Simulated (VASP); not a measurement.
ZrO2 (monoclinic): the LDA gap over mesh and path against the volume, with shape and ions relaxed at each volume; LDA's own equilibrium is at 11.394 Å³/atom. VASP (PAW), 520 eV cut-off, 5×5×5 Γ-centred mesh, Gaussian smearing of 0.050 eV, potentials Zr_sv O.  Fit the value as a straight line in ln V.

| V (Å³/atom) | LDA gap over mesh and path (eV) |
|---|---|
| 10.711 | 4.138 |
| 11.052 | 3.837 |
| 11.394 | 3.574 |
| 11.736 | 3.551 |
| 12.078 | 3.567 |

**Question.** Fit the rows as the text says and predict the value at 10.369.

**Answer.** The slope against ln V is -4.80 eV. This is only an average over the range, not the deformation potential at equilibrium: the gap falls steeply with volume up to 11.394 Å³/atom and is nearly flat beyond it. The line misses the rows by up to 0.155 and gives 4.181 at 10.369. The run gave 4.240, +0.059 from the line.

Left out are failed runs and those whose mesh is unfit for this quantity.

The compound is ZrO2 in the monoclinic structure.
